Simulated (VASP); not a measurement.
A cell of AlN (zinc blende) near equilibrium:

```
CELL_PARAMETERS angstrom
      0.00000     2.18877     2.18877
      2.18877     0.00000     2.18877
      2.18877     2.18877     0.00000
ATOMIC_POSITIONS crystal
  Al 0.00000 0.00000 0.00000
  N  0.25000 0.25000 0.25000
```

The numbers are results of PBEsol GGA, VASP's PBE PAW potentials (set 64) (plane waves; VASP 6.6.1), not measurements.

```tsv
run	ΔE (meV/atom)	σxx	σyy	σzz	largest shear component, with its sign (GPa)	gap (eV)
as it is	0.0	-0.13	-0.13	-0.13	0.00	3.18
after one change	14.2	9.87	9.87	9.87	0.00	3.20
```
Stress is in GPa, positive when the cell is compressed; gaps are those on the k-mesh, and 0.00 means metallic.

Question: What was changed between the two runs?
A) shear strain γ_xy = -1.0 %
B) isotropic strain of -1.5 %
C) shear strain γ_xz = +1.5 %
D) shear strain γ_xy = +0.5 %

Answer: B, isotropic strain of -1.5 %

The compound is AlN in the zinc blende structure, a metastable form; wurtzite is the usual one.
